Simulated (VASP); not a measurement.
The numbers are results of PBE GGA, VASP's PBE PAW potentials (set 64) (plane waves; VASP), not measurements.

VASP ran on this input.

**INCAR**
```
SYSTEM = CdS
PREC = Accurate
ENCUT = 400
EDIFF = 1E-6
NELM = 100
ALGO = Normal
LREAL = .FALSE.
LASPH = .TRUE.
ISMEAR = 0
SIGMA = 0.05
GGA = PE
LMAXMIX = 4
LWAVE = .FALSE.
LCHARG = .FALSE.
ISIF = 2
```

### POSCAR
```
CdS
5.904630
  0.0000000000   0.5000000000   0.4898354342
  0.4942045480   0.0000000000   0.4898354342
  0.4942045480   0.5000000000   0.0000000000
Cd S
1 1
Cartesian
  0.0000000000   0.0000000000   0.0000000000
  0.2568074629   0.2500000000   0.2449177171
```

**KPOINTS**
```
Automatic mesh
0
Gamma
  7 7 7
0 0 0
```

POTCAR, in this order: Cd S (PBE.64 set). Program: vasp_std.

**Question.** Estimate the energy per atom (σ→0), pressure, band gap (on the k-mesh).

**Answer.** 
```json
{
  "energy per atom (σ→0)": "-3.057 eV/atom",
  "band gap (on the k-mesh)": "1.11 eV",
  "pressure": "25.7 kbar"
}
```

File OSZICAR:
```
...
DAV:   8    -0.611321438903E+01   -0.13534E-03   -0.21474E-02  2905   0.223E+00    0.312E-01
DAV:   9    -0.611300263521E+01    0.21175E-03   -0.29189E-03  3150   0.914E-01    0.806E-02
DAV:  10    -0.611314831635E+01   -0.14568E-03   -0.30121E-04  2750   0.185E-01    0.784E-02
DAV:  11    -0.611322563286E+01   -0.77317E-04   -0.11606E-04  2688   0.123E-01    0.206E-02
DAV:  12    -0.611321755521E+01    0.80777E-05   -0.50447E-05  3154   0.103E-01    0.870E-03
DAV:  13    -0.611321872083E+01   -0.11656E-05   -0.48820E-06  2685   0.178E-02    0.582E-03
DAV:  14    -0.611321866775E+01    0.53084E-07   -0.11656E-07  1570   0.303E-03
   1 F= -.61132187E+01 E0= -.61132187E+01  d E =-.444462E-16
```

The compound is CdS in the zinc blende structure, a metastable form; wurtzite is the usual one. The cell was not relaxed at this level, atoms are displaced from their ideal sites.
